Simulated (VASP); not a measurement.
# Ir₁₂CO: harmonic vibrations of an adsorbate

Ir₁₂CO, slab, 14 atoms in the cell. PBE, harmonic vibrations; PAW potentials Ir, C, O (PBE set).

Atoms left free: the adsorbate.

## Input

INCAR.step1:
```
PREC = Accurate
ENCUT = 400
EDIFF = 1E-7
ISMEAR = 1
SIGMA = 0.1
LREAL = False
LASPH = True
NELM = 100
ALGO = Normal
LWAVE = False
LCHARG = False
KPAR = 2
IBRION = 2
NSW = 100
ISIF = 2
EDIFFG = -0.01
POTIM = 0.5
```

INCAR.step2, as INCAR.step1 but for:
```
- IBRION = 2
- NSW = 100
- ISIF = 2
- EDIFFG = -0.01
- POTIM = 0.5
+ IBRION = 5
+ NFREE = 2
+ POTIM = 0.015
+ NSW = 1
```

KPOINTS:
```
k-points
0
Gamma
  4 4 1
```

POSCAR.step1:
```
Ir12CO
1.0
    5.4181350002      0.0000000000      0.0000000000
    2.7090675001      4.6922425513      0.0000000000
    0.0000000000      0.0000000000     20.7638887026
Ir C O
12 1 1
Selective dynamics
Direct
    0.1666666667      0.1666666667      0.2889632133  F F F
    0.6666666667      0.1666666667      0.2889632133  F F F
    0.1666666667      0.6666666667      0.2889632133  F F F
    0.6666666667      0.6666666667      0.2889632133  F F F
   -0.1666666667      0.3333333333      0.3954916379  T T T
    0.3333333333      0.3333333333      0.3954916379  T T T
   -0.1666666667      0.8333333333      0.3954916379  T T T
    0.3333333333      0.8333333333      0.3954916379  T T T
    0.0000000000      0.0000000000      0.5020200624  T T T
    0.5000000000      0.0000000000      0.5020200624  T T T
    0.0000000000      0.5000000000      0.5020200624  T T T
    0.5000000000      0.5000000000      0.5020200624  T T T
    0.1666666667      0.1666666667      0.5744620747  T T T
    0.1666666667      0.1666666667      0.6308099013  T T T
```

POSCAR.step2:
```
Ir12CO
1.0
    5.4181350002      0.0000000000      0.0000000000
    2.7090675001      4.6922425513      0.0000000000
    0.0000000000      0.0000000000     20.7638887026
Ir C O
12 1 1
Selective dynamics
Direct
    0.1666666667      0.1666666667      0.2889632133  F F F
    0.6666666667      0.1666666667      0.2889632133  F F F
    0.1666666667      0.6666666667      0.2889632133  F F F
    0.6666666667      0.6666666667      0.2889632133  F F F
    0.8338203090      0.3330898454      0.3949963187  F F F
    0.3330898454      0.3330898454      0.3949963187  F F F
    0.8333333333      0.8333333333      0.3941159781  F F F
    0.3330898454      0.8338203090      0.3949963187  F F F
    0.9987810063      0.9987810063      0.5044096740  F F F
    0.5024379874      0.9987810063      0.5044096740  F F F
    0.9987810063      0.5024379874      0.5044096740  F F F
    0.5000000000      0.5000000000      0.4995754710  F F F
    0.1666666667      0.1666666667      0.5752211346  T T T
    0.1666666667      0.1666666667      0.6327798697  T T T
```

Commands (each step's output is kept before the next begins):
```
cat potpaw_PBE.64/Ir/POTCAR potpaw_PBE.64/C/POTCAR potpaw_PBE.64/O/POTCAR > POTCAR
cp INCAR.step1 INCAR
cp POSCAR.step1 POSCAR
mpirun -np 8 vasp_std > vasp.out
# POSCAR: the relaxed cell, only the named atoms free
cp INCAR.step2 INCAR
cp POSCAR.step2 POSCAR
mpirun -np 8 vasp_std > vasp.out
```

## Result

- Vibrations (cm⁻¹; a negative value is imaginary): 1763, 350, 200, 200, 23, 19
- Zero-point energy (eV): 0.158
- Vibrational entropy at 298 K (meV/K): 0.805
- Displaced cells: 12
- Ionic steps, all stages: 33
- Electronic steps, all stages: 529

The slab is face-centred cubic Ir(111), in-plane cell 5.42 × 5.42 Å, with 4 × 4 k points.

Limits: the slab is thin and the surface cell small, so the value carries both errors; the zero-point energy and the entropy count all atoms left free, so they grow with their number.

VASP 6.6.1 took 719 s on 8 cores (Intel Xeon 6975P-C (Granite Rapids)), a shared host.
